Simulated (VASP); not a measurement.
# PtF2 (Fm-3m) in VASP: a series of runs

One crystal, PtF2, is run at these levels: PBE+U, LDA+U; tasks: single point.

All numbers are computed with VASP 6.6.1; they aren't measurements. Logs are shortened: lines on timing, memory, paths and dates and some standing lists are left out, and cuts for length are marked.

### Step 1. The structure

It takes space group Fm-3m (No. 225, cubic). The conventional cell has a = 5.105 Å, b = 5.105 Å, c = 5.105 Å, α = 90.00°, β = 90.00°, γ = 90.00°. Pt (site symmetry m-3m) is surrounded by 8 F at 2.21 Å. F (site symmetry -43m) has 4 Pt at 2.21 Å as nearest neighbours.

The cell comes from a database or a generator and needn't be the stable form of this composition.

### Step 2. Single point, PBE+U, collinear spin, random start

INCAR reads:

```
  PREC = Accurate
  ENCUT = 520
  EDIFF = 1E-7
  ISMEAR = 0
  SIGMA = 0.05
  LREAL = False
  LASPH = True
  NELM = 60
  ALGO = Normal
  ISIF = 2
  LWAVE = False
  LCHARG = True
  ISPIN = 2
  MAGMOM = 0.36 0 0
  LORBIT = 11
  LMAXMIX = 4
  LDAU = True
  LDAUTYPE = 2
  LDAUL = 2 -1
  LDAUU = 3 0
  LDAUJ = 0 0
  LDAUPRINT = 1
  GGA = PE
  LELF = True
  LVHAR = True
```

KPOINTS reads:

```
Automatic mesh
0
Gamma
  6 6 6
```

POSCAR reads:

```
PtF2
1.0
    0.0000000000      2.5525506100      2.5525506100
    2.5525506100      0.0000000000      2.5525506100
    2.5525506100      2.5525506100      0.0000000000
Pt F
1 2
Direct
    0.0000000000      0.0000000000      0.0000000000
    0.2500000000      0.2500000000      0.2500000000
    0.7500000000      0.7500000000      0.7500000000
```

Potentials or basis: VASP PAW PBE potentials, release 64 (Pt, F).

Command:

```bash
$ cat potpaw_PBE.64/Pt/POTCAR potpaw_PBE.64/F/POTCAR > POTCAR
$ mpirun -np 1 vasp_std > vasp.out
```

OUTCAR:

```text
PREC = Accurate
   ENCUT = 520
   EDIFF = 1E-7
   ISMEAR = 0
   LREAL = False
   LASPH = True
   NELM = 60
   ISIF = 2
   ISPIN = 2
   LORBIT = 11
   GGA = PE

 ion  position               nearest neighbor table
   1  0.000  0.000  0.000-   3 2.21   3 2.21   3 2.21   2 2.21   3 2.21   2 2.21   2 2.21   2 2.21

   2  0.250  0.250  0.250-   1 2.21   1 2.21   1 2.21   1 2.21
   3  0.750  0.750  0.750-   1 2.21   1 2.21   1 2.21   1 2.21

  LATTYP: Found a face centered cubic cell.
 ALAT       =     5.1051012200

  Lattice vectors:

 A1 = (   0.0000000000,   2.5525506100,   2.5525506100)
 A2 = (   2.5525506100,   0.0000000000,   2.5525506100)
 A3 = (   2.5525506100,   2.5525506100,   0.0000000000)

Analysis of symmetry for initial positions (statically):
=====================================================================
 Subroutine PRICEL returns:
 Original cell was already a primitive cell.

 Routine SETGRP: Setting up the symmetry group for a
 face centered cubic supercell.

 Subroutine GETGRP returns: Found 48 space group operations
 (whereof 48 operations were pure point group operations)
 out of a pool of 48 trial point group operations.

The static configuration has the point symmetry O_h .

Analysis of symmetry for dynamics (positions and initial velocities):
=====================================================================
 Subroutine PRICEL returns:
 Original cell was already a primitive cell.

 Routine SETGRP: Setting up the symmetry group for a
 face centered cubic supercell.

 Subroutine GETGRP returns: Found 48 space group operations
 (whereof 48 operations were pure point group operations)
 out of a pool of 48 trial point group operations.

The dynamic configuration has the point symmetry O_h .

Analysis of structural, dynamic, and magnetic symmetry:
=====================================================================
 Subroutine PRICEL returns:
 Original cell was already a primitive cell.

 Routine SETGRP: Setting up the symmetry group for a
 face centered cubic supercell.

 Subroutine GETGRP returns: Found 48 space group operations
 (whereof 48 operations were pure point group operations)
 out of a pool of 48 trial point group operations.

The overall configuration has the point symmetry O_h .

 Subroutine INISYM returns: Found 48 space group operations
 (whereof 48 operations are pure point group operations),
 and found     1 'primitive' translations

----------------------------------------------------------------------------------------

                                     Primitive cell

  volume of cell :      33.2624

  direct lattice vectors                    reciprocal lattice vectors
     0.000000000  2.552550610  2.552550610    -0.195882502  0.195882502  0.195882502
     2.552550610  0.000000000  2.552550610     0.195882502 -0.195882502  0.195882502
     2.552550610  2.552550610  0.000000000     0.195882502  0.195882502 -0.195882502

  length of vectors
     3.609851691  3.609851691  3.609851691     0.339278446  0.339278446  0.339278446

  position of ions in fractional coordinates (direct lattice)
     0.000000000  0.000000000  0.000000000
     0.250000000  0.250000000  0.250000000
     0.750000000  0.750000000  0.750000000

  ion indices of the primitive-cell ions
   primitive index   ion index
                 1           1
                 2           2
                 3           3

----------------------------------------------------------------------------------------

 KPOINTS: Automatic mesh

Automatic generation of k-mesh.
 Grid dimensions read from file:
 generate k-points for:    6    6    6

 Generating k-lattice:

  Cartesian coordinates                     Fractional coordinates (reciprocal lattice)
    -0.032647084  0.032647084  0.032647084     0.166666667  0.000000000  0.000000000
     0.032647084 -0.032647084  0.032647084     0.000000000  0.166666667  0.000000000
     0.032647084  0.032647084 -0.032647084     0.000000000  0.000000000  0.166666667

  Length of vectors
     0.056546408  0.056546408  0.056546408

  Shift w.r.t. Gamma in fractional coordinates (k-lattice)
     0.000000000  0.000000000  0.000000000

 Subroutine IBZKPT returns following result:
 ===========================================

 Found     16 irreducible k-points:

 Following reciprocal coordinates:
            Coordinates               Weight
  0.000000  0.000000  0.000000      1.000000
  0.166667  0.000000  0.000000      8.000000
  0.333333  0.000000  0.000000      8.000000
  0.500000  0.000000  0.000000      4.000000
  0.166667  0.166667  0.000000      6.000000
  0.333333  0.166667  0.000000     24.000000
[... 8 lines left out ...]
 -0.333333  0.333333  0.166667     24.000000
 -0.333333  0.500000  0.166667     12.000000
   k-points           NKPTS =     16   k-points in BZ     NKDIM =     16   number of bands    NBANDS=     16
   number of dos      NEDOS =    301   number of ions     NIONS =      3
   total plane-waves  NPLWV =  21952
   dimension x,y,z NGX =    28 NGY =   28 NGZ =   28
   dimension x,y,z NGXF=    56 NGYF=   56 NGZF=   56
   ions per type =               1   2
   NGX,Y,Z   is equivalent  to a cutoff of  12.89, 12.89, 12.89 a.u.
   NGXF,Y,Z  is equivalent  to a cutoff of  25.79, 25.79, 25.79 a.u.
 SYSTEM =  unknown system
   PREC   = accura    normal or accurate (medium, high low for compatibility)
   ISTART =      0    job   : 0-new  1-cont  2-samecut
   ICHARG =      2    charge: 1-file 2-atom 10-const
   ISPIN  =      2    spin polarized calculation?
   LNONCOLLINEAR =      F non collinear calculations
   LSORBIT =      F    spin-orbit coupling
   LASPH  =      T    aspherical Exc in radial PAW
   ENCUT  =  520.0 eV  38.22 Ry    6.18 a.u.   6.71  6.71  6.71*2*pi/ulx,y,z
   NELM   =     60;   NELMIN=  2; NELMDL= -5     # of ELM steps
   EDIFF  = 0.1E-06   stopping-criterion for ELM
   LREAL  =      F    real-space projection
   EDIFFG = 0.1E-05   stopping-criterion for IOM
   NSW    =      0    number of steps for IOM
   IBRION =     -1    ionic relax: 0-MD 1-quasi-New 2-CG
   NFREE  =      0    steps in history (QN), initial steepest desc. (CG)
   ISIF   =      2    stress and relaxation
   ISYM   =      2    0-nonsym 1-usesym 2-fastsym
   POTIM  = 0.5000    time-step for ionic-motion
   TEBEG  =    0.0;   TEEND  =   0.0 temperature during run
   PSTRESS=    0.0 pullay stress
   NELECT =      24.0000    total number of electrons
   NUPDOWN=      -1.0000    fix difference up-down
   EMIN   =  10.00;   EMAX   =-10.00  energy-range for DOS
   EFERMI =   0.00;   METHOD = LEGACY
   ISMEAR =     0;   SIGMA  =   0.05  broadening in eV -4-tet -1-fermi 0-gaus
   EFERMI_NEDOS =   21; number of points for ismear=-14 and -15
   IALGO  =     38    algorithm
   IMIX   =      4    mixing-type and parameters
     AMIX     =   0.40;   BMIX     =  1.00
     AMIX_MAG =   1.60;   BMIX_MAG =  1.00
  volume/ion in A,a.u.               =      11.09        74.82
  Fermi-wavevector in a.u.,A,eV,Ry     =   1.468343  2.774766 29.334589  2.156032
  Thomas-Fermi vector in A             =   2.583852
   LORBIT       =     11    0 simple, 1 ext, 2 COOP (PROOUT), +10 PAW based schemes
 LDA+U is selected, type is set to LDAUTYPE =  2
   angular momentum for each species LDAUL =     2   -1
   U (eV)           for each species LDAUU =   3.0  0.0
   J (eV)           for each species LDAUJ =   0.0  0.0
   GGA     = PE    functional components
   LHFCALC =     F    Hartree Fock is set to
   AEXX    =    0.0000 exact exchange contribution
   IVDW    =     0    specifies the selected vdW correction
   LEPSILON=     F    determine dielectric tensor
   LRPA    =     F    only Hartree local field effects (RPA)
 spin polarized calculation
 Gauss-broadening in eV      SIGMA  =   0.05
  energy-cutoff  :      520.00
  volume of cell :       33.26
 maximum number of plane-waves:       934
   NGX = 13   NGY = 13   NGZ = 13

atom =   1  type =  1  l = 2

 onsite density matrix

spin component  1

  1.0067 -0.0000  0.0000 -0.0000  0.0000
 -0.0000  1.0067 -0.0000  0.0000 -0.0000
  0.0000 -0.0000  0.9539  0.0000 -0.0000
 -0.0000  0.0000  0.0000  1.0067 -0.0000
  0.0000 -0.0000 -0.0000 -0.0000  0.9539

spin component  2

  0.4863 -0.0000 -0.0000  0.0000 -0.0000
 -0.0000  0.4863 -0.0000 -0.0000  0.0000
 -0.0000 -0.0000  0.9443  0.0000  0.0000
  0.0000 -0.0000  0.0000  0.4863 -0.0000
 -0.0000  0.0000  0.0000 -0.0000  0.9443

 occupancies and eigenvectors

  o =  0.4863  v =  0.0000  0.0000  0.0000  0.0000  0.0000  1.0000  0.0000  0.0000  0.0000  0.0000      0.0000  0.0000  0.0000  0.0000  0.0000  0.0000  0.0000  0.0000  0.0000  0.0000
  o =  0.4863  v =  0.0000  0.0000  0.0000  0.0000  0.0000  0.0000 -0.9909  0.0000  0.1347  0.0000      0.0000  0.0000  0.0000  0.0000  0.0000  0.0000  0.0000  0.0000  0.0000  0.0000
  o =  0.4863  v =  0.0000  0.0000  0.0000  0.0000  0.0000  0.0000 -0.1347 -0.0000 -0.9909  0.0000      0.0000  0.0000  0.0000  0.0000  0.0000  0.0000  0.0000  0.0000  0.0000  0.0000
  o =  0.9443  v =  0.0000  0.0000  0.0000  0.0000  0.0000  0.0000  0.0000  0.9198 -0.0000 -0.3924      0.0000  0.0000  0.0000  0.0000  0.0000  0.0000  0.0000  0.0000  0.0000  0.0000
  o =  0.9443  v =  0.0000  0.0000  0.0000  0.0000  0.0000  0.0000 -0.0000 -0.3924 -0.0000 -0.9198      0.0000  0.0000  0.0000  0.0000  0.0000  0.0000  0.0000  0.0000  0.0000  0.0000
  o =  0.9539  v =  0.0000 -0.0000 -0.9871  0.0000 -0.1601  0.0000  0.0000  0.0000  0.0000  0.0000      0.0000  0.0000  0.0000  0.0000  0.0000  0.0000  0.0000  0.0000  0.0000  0.0000
  o =  0.9539  v =  0.0000  0.0000 -0.1601 -0.0000  0.9871  0.0000  0.0000  0.0000  0.0000  0.0000      0.0000  0.0000  0.0000  0.0000  0.0000  0.0000  0.0000  0.0000  0.0000  0.0000
  o =  1.0067  v =  1.0000  0.0000  0.0000  0.0000  0.0000  0.0000  0.0000  0.0000  0.0000  0.0000      0.0000  0.0000  0.0000  0.0000  0.0000  0.0000  0.0000  0.0000  0.0000  0.0000
  o =  1.0067  v =  0.0000 -0.9998  0.0000 -0.0178  0.0000  0.0000  0.0000  0.0000  0.0000  0.0000      0.0000  0.0000  0.0000  0.0000  0.0000  0.0000  0.0000  0.0000  0.0000  0.0000
  o =  1.0067  v =  0.0000  0.0178 -0.0000 -0.9998 -0.0000  0.0000  0.0000  0.0000  0.0000  0.0000      0.0000  0.0000  0.0000  0.0000  0.0000  0.0000  0.0000  0.0000  0.0000  0.0000

 number of electron      23.9999986 magnetization       2.0088895

 Free energy of the ion-electron system (eV)
  ---------------------------------------------------
  ext. energy  EPLUGINS =         0.00000000
  ---------------------------------------------------
  free energy    TOTEN  =        -8.62996760 eV

  energy without entropy =       -8.62881808  energy(sigma->0) =       -8.62939284

 E-fermi :   6.7111     XC(G=0): -11.6343

 val. band max:        6.6811517168   @ k =   0.3333   0.3333   0.0000
 cond. band min:       6.7502239383   @ k =   0.5000   0.3333   0.1667
 fundamental gap:      0.0690722215
 Fermi energy:         6.7111444258

 spin component 1

 k-point     1 :       0.0000    0.0000    0.0000
  band No.  band energies     occupation
      1     -19.3511      1.00000
      2     -17.7852      1.00000
      3      -2.9141      1.00000
      4      -2.9141      1.00000
      5      -2.9141      1.00000
      6       1.0655      1.00000
[... 280 lines left out ...]
      2     -18.4573      1.00000
      3      -2.8173      1.00000
      4      -1.7786      1.00000
      5      -0.9116      1.00000
      6      -0.5249      1.00000
[... 8 lines left out ...]
     15      15.8566      0.00000
     16      15.9916      0.00000
 Fermi energy:         6.7111444258

 spin component 2

 k-point     1 :       0.0000    0.0000    0.0000
  band No.  band energies     occupation
      1     -18.9573      1.00000
      2     -17.3540      1.00000
      3      -1.7809      1.00000
      4      -1.7809      1.00000
      5      -1.7806      1.00000
      6       1.4914      1.00000
[... 281 lines left out ...]
      3      -2.4520      1.00000
      4      -1.4176      1.00000
      5      -0.3843      1.00000
      6       0.4060      1.00000
[... 8 lines left out ...]
     15      16.1575      0.00000
     16      16.1631      0.00000

------------------------ aborting loop because EDIFF is reached ----------------------------------------

  FORCE on cell =-STRESS in cart. coord.  units (eV):
  Direction    XX          YY          ZZ          XY          YZ          ZX
  --------------------------------------------------------------------------------------
  -------------------------------------------------------------------------------------
  Total        7.4338694      7.4338694      7.4338694      0.0000000      0.0000000      0.0000000
  in kB      358.0737044    358.0737044    358.0737044      0.0000000      0.0000000      0.0000000
  external PRESSURE =     358.0737044 kB  Pullay stress =       0.0000000 kB

 VOLUME and BASIS-vectors are now :
 -----------------------------------------------------------------------------
  energy-cutoff  :      520.00
  volume of cell :       33.26
      direct lattice vectors                 reciprocal lattice vectors
     0.000000000  2.552550610  2.552550610    -0.195882502  0.195882502  0.195882502
     2.552550610  0.000000000  2.552550610     0.195882502 -0.195882502  0.195882502
     2.552550610  2.552550610  0.000000000     0.195882502  0.195882502 -0.195882502

 POSITION                                       TOTAL-FORCE (eV/Angst)
 -----------------------------------------------------------------------------------
      0.00000      0.00000      0.00000         0.000000     -0.000000      0.000000
      1.27628      1.27628      1.27628         0.000000      0.000000      0.000000
      3.82883      3.82883      3.82883        -0.000000     -0.000000     -0.000000
 -----------------------------------------------------------------------------------
    total drift:                                0.000000      0.000000      0.000000

  FREE ENERGIE OF THE ION-ELECTRON SYSTEM (eV)
  ---------------------------------------------------
  free  energy   TOTEN  =        -8.6299675958 eV

  energy  without entropy=       -8.6288180838  energy(sigma->0) =       -8.62939284

 total charge

# of ion       s       p       d       tot
------------------------------------------
    1        0.368   0.375   8.226   8.968
    2        1.758   4.311   0.000   6.069
    3        1.758   4.311   0.000   6.069
--------------------------------------------------
tot          3.883   8.997   8.226  21.106

 magnetization (x)

# of ion       s       p       d       tot
------------------------------------------
    1        0.005   0.004   1.577   1.586
    2        0.004   0.214   0.000   0.218
    3        0.004   0.214   0.000   0.218
--------------------------------------------------
tot          0.012   0.433   1.577   2.022
```

Run time: 24 s. Hardware: 1 thread of AMD EPYC 7R43 (Zen 3), shared host; peak memory 0.14 GiB.

Results:

```
Free energy                                           : -8.6300 eV
Pressure                                              : 35.8 GPa
Band gap on the k mesh                                : none (metal or under the smearing width)
Net moment                                            : 2.01 μB per cell
Site moments                                          : Pt +1.59; F +0.22 μB
Valence electrons inside the program's atomic spheres : Pt 8.97; F 6.07
```

Levels at points of the mesh, in eV from the Fermi level:
Spin up:
| k point | band 9 | band 10 | band 11 | band 12 | band 13 | band 14 | band 15 | band 16 |
| --- | --- | --- | --- | --- | --- | --- | --- | --- |
| (0.00, 0.00, 0.00) | -4.08 | -4.08 | -0.76 | -0.76 | -0.76 | -0.06 | 11.09 | 11.09 |
| (0.50, 0.00, 0.00) | -3.91 | -3.91 | -3.68 | -1.14 | -1.14 | 4.74 | 6.26 | 13.91 |
| (0.50, 0.50, 0.00) | -3.79 | -3.58 | -3.57 | -1.89 | -1.89 | 5.85 | 7.95 | 10.05 |
Spin down:
```tsv
k point	band 8	band 9	band 10	band 11	band 12	band 13	band 14	band 15
(0.00, 0.00, 0.00)	-5.22	-3.43	-3.43	0.32	1.50	1.50	1.50	11.26
(0.50, 0.00, 0.00)	-6.20	-2.99	-2.99	-0.87	0.95	0.95	5.32	6.43
(0.50, 0.50, 0.00)	-4.74	-2.96	-2.91	-1.02	0.35	0.35	6.47	8.18
```

Eigenvalues of the final occupation matrices:
| site | spin | trace | eigenvalues |
| --- | --- | --- | --- |
| site 1 d | 1 | 4.93 | 0.95 0.95 1.01 1.01 1.01 |
| site 1 d | 2 | 3.35 | 0.49 0.49 0.49 0.94 0.94 |

Caveat: the pressure on the cell as given is tens of GPa.

(Part 1 of 2 ends here.)
